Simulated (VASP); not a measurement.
Level of theory: PBE GGA, VASP's PBE PAW potentials (set 64) (plane waves; VASP).

A VASP calculation is set up with these files.

File KPOINTS:
```
Automatic
0
G
  8 8 4
0 0 0
```

### POSCAR
```
SnS2
1
    1.8250000000    -3.1609930000     0.0000000000
    1.8250000000     3.1609930000     0.0000000000
    0.0000000000     0.0000000000     5.9000000000
Sn S
1 2
Direct
  0.0000000000   0.0000000000   0.0000000000
  0.3333330000   0.6666670000   0.2500000000
  0.6666670000   0.3333330000   0.7500000000
```

**INCAR**
```
SYSTEM = SnS2
PREC = Accurate
ENCUT = 200
EDIFF = 1E-6
NELM = 100
ALGO = Normal
LREAL = .FALSE.
LASPH = .TRUE.
ISMEAR = 0
SIGMA = 0.05
GGA = PE
LMAXMIX = 4
LWAVE = .FALSE.
LCHARG = .FALSE.
ISIF = 2
```

POTCAR, in this order: Sn_d S (PBE.64 set). Program: vasp_std.

Output of the run:

OSZICAR:
```
       N       E                     dE             d eps       ncg     rms          rms(c)
DAV:   1     0.122542773508E+03    0.12254E+03   -0.81411E+03  1239   0.879E+02
DAV:   2    -0.545459849091E+01   -0.12800E+03   -0.12582E+03  1452   0.253E+02
DAV:   3    -0.133536124400E+02   -0.78990E+01   -0.78841E+01  1437   0.699E+01
DAV:   4    -0.134651967056E+02   -0.11158E+00   -0.11154E+00  1627   0.869E+00
DAV:   5    -0.134669359713E+02   -0.17393E-02   -0.17391E-02  1553   0.931E-01    0.119E+01
DAV:   6    -0.130074723348E+02    0.45946E+00   -0.11045E+00  1702   0.109E+01    0.831E+00
DAV:   7    -0.129863008414E+02    0.21171E-01   -0.35094E-01  1542   0.442E+00    0.185E+00
DAV:   8    -0.129816543309E+02    0.46465E-02   -0.40958E-02  1450   0.196E+00    0.584E-01
DAV:   9    -0.129818683936E+02   -0.21406E-03   -0.34655E-03  1435   0.382E-01    0.158E-01
DAV:  10    -0.129819130566E+02   -0.44663E-04   -0.38960E-04  1595   0.129E-01    0.754E-02
DAV:  11    -0.129819581088E+02   -0.45052E-04   -0.56857E-05  1415   0.511E-02    0.243E-02
DAV:  12    -0.129819652159E+02   -0.71071E-05   -0.52222E-06  1577   0.153E-02    0.211E-02
DAV:  13    -0.129819670428E+02   -0.18268E-05   -0.31417E-06  1141   0.106E-02    0.457E-03
DAV:  14    -0.129819671330E+02   -0.90210E-07   -0.17834E-07   799   0.269E-03
   1 F= -.12981967E+02 E0= -.12981967E+02  d E =-.987404E-11
```

### OUTCAR
```
------------------------ aborting loop because EDIFF is reached ----------------------------------------
  FORCE on cell =-STRESS in cart. coord.  units (eV):
  Direction    XX          YY          ZZ          XY          YZ          ZX
  --------------------------------------------------------------------------------------
  Total       -3.3055357     -3.3055363     -3.6796426     -0.0000000      0.0000000      0.0000000
  in kB      -77.8007931    -77.8008067    -86.6059665     -0.0000000      0.0000000      0.0000000
  external PRESSURE =     -80.7358554 kB  Pullay stress =       0.0000000 kB
  volume of cell :       68.07
      direct lattice vectors                 reciprocal lattice vectors
     1.825000000 -3.160993000  0.000000000     0.273972603 -0.158178142  0.000000000
     1.825000000  3.160993000  0.000000000     0.273972603  0.158178142  0.000000000
     0.000000000  0.000000000  5.900000000     0.000000000  0.000000000  0.169491525
  FREE ENERGIE OF THE ION-ELECTRON SYSTEM (eV)
  ---------------------------------------------------
  free  energy   TOTEN  =       -12.9819671330 eV

  energy  without entropy=      -12.9819671330  energy(sigma->0) =      -12.98196713
```
(Selected blocks of OUTCAR.)

At this cut-off the stress carries a Pulay error, which pulls relaxed volumes low.

The compound is SnS2 in the 1T layered structure. The cell was not relaxed at this level. The run is one of a series of settings (ENCUT = 200 against the base run), some of them coarse on purpose.
